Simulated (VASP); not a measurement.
Computed with PBE GGA with D4 dispersion, VASP's PBE PAW potentials (set 64) (plane waves; VASP 6.6.1).

The input files of a VASP run:

**INCAR**
```
SYSTEM = Na
PREC = Accurate
ENCUT = 520
EDIFF = 1E-7
NELM = 100
ALGO = Normal
LREAL = .FALSE.
LASPH = .TRUE.
ISMEAR = 0
SIGMA = 0.05
GGA = PE
IVDW = 13
LWAVE = .FALSE.
LCHARG = .FALSE.
LORBIT = 11
ICHARG = 11
```

File KPOINTS:
```
k-points along high-symmetry lines
15
Line-mode
Reciprocal
  0.000000   0.000000   0.000000 ! GAMMA
  0.500000  -0.500000   0.500000 ! H

  0.500000  -0.500000   0.500000 ! H
  0.000000  -0.000000   0.500000 ! N

  0.000000  -0.000000   0.500000 ! N
  0.000000   0.000000   0.000000 ! GAMMA

  0.000000   0.000000   0.000000 ! GAMMA
  0.250000   0.250000   0.250000 ! P

  0.250000   0.250000   0.250000 ! P
  0.500000  -0.500000   0.500000 ! H

  0.250000   0.250000   0.250000 ! P
  0.000000  -0.000000   0.500000 ! N
```

**POSCAR**
```
Na
1
   -2.0928184790     2.0928184790     2.0928184790
    2.0928184790    -2.0928184790     2.0928184790
    2.0928184790     2.0928184790    -2.0928184790
Na
1
Direct
  0.0000000000   0.0000000000   0.0000000000
```

POTCAR, in this order: Na_pv (PBE.64 set). Program: vasp_std. Read from the step before: CHGCAR.

Output of the run:

OSZICAR:
```
       N       E                     dE             d eps       ncg     rms          rms(c)
DAV:   1     0.206502221968E+02    0.20650E+02   -0.39257E+03  1274   0.819E+02
DAV:   2    -0.103872745104E+01   -0.21689E+02   -0.21664E+02  1344   0.139E+02
DAV:   3    -0.143493570129E+01   -0.39621E+00   -0.39620E+00  1680   0.266E+01
DAV:   4    -0.143759495714E+01   -0.26593E-02   -0.26593E-02  1617   0.189E+00
DAV:   5    -0.143763494000E+01   -0.39983E-04   -0.39983E-04  1568   0.201E-01
DAV:   6    -0.143763594656E+01   -0.10066E-05   -0.10067E-05  1575   0.277E-02
DAV:   7    -0.143763597681E+01   -0.30252E-07   -0.30175E-07  1477   0.452E-03
   1 F= -.14515772E+01 E0= -.14512449E+01  d E =-.664584E-03
```

### OUTCAR
```
 val. band max:        1.2811931973   @ k =   0.0714   0.0714   0.4286

 cond. band min:       1.3014929111   @ k =   0.1071  -0.1071   0.5000



 k-point     1 :       0.0000    0.0000    0.0000
  band No.  band energies     occupation
      1     -24.5321      2.00000
      2     -24.5321      2.00000
      3     -24.5320      2.00000
      4      -2.9404      2.00000
      5      12.1651      0.00000
      6      12.1651      0.00000
      7      12.1651      0.00000

 k-point     2 :       0.0357   -0.0357    0.0357
  band No.  band energies     occupation
      1     -24.5327      2.00000
      2     -24.5324      2.00000
      3     -24.5324      2.00000
      4      -2.8951      2.00000
      5      11.6507      0.00000
      6      11.6507      0.00000
      7      12.2089      0.00000

 k-point     3 :       0.0714   -0.0714    0.0714
  band No.  band energies     occupation
      1     -24.5345      2.00000
      2     -24.5333      2.00000
      3     -24.5333      2.00000
      4      -2.7593      2.00000
      5      10.7855      0.00000
      6      10.7855      0.00000
      7      11.1702      0.00000

 k-point     4 :       0.1071   -0.1071    0.1071
  band No.  band energies     occupation
      1     -24.5372      2.00000
      2     -24.5348      2.00000
      3     -24.5348      2.00000
      4      -2.5338      2.00000
      5       9.9233      0.00000
      6       9.9233      0.00000
      7      10.1725      0.00000

 k-point     5 :       0.1429   -0.1429    0.1429
  band No.  band energies     occupation
      1     -24.5406      2.00000
      2     -24.5368      2.00000
      3     -24.5368      2.00000
      4      -2.2197      2.00000
      5       9.1201      0.00000
      6       9.1201      0.00000
      7       9.2590      0.00000

 k-point     6 :       0.1786   -0.1786    0.1786
  band No.  band energies     occupation
      1     -24.5443      2.00000
      2     -24.5393      2.00000
...
```

The density is held fixed in this step, so its total energy and stress have no physical meaning. The k-points lie only along lines, so the occupations and the Fermi level behind them aren't reliable either: take the Fermi level from the run on a full mesh. Na is a metal, and the small distance between the printed band edges is no gap but comes from the spacing of the k-points.

The compound is Na in the bcc structure. It was relaxed first, which changed the volume by -5 %.
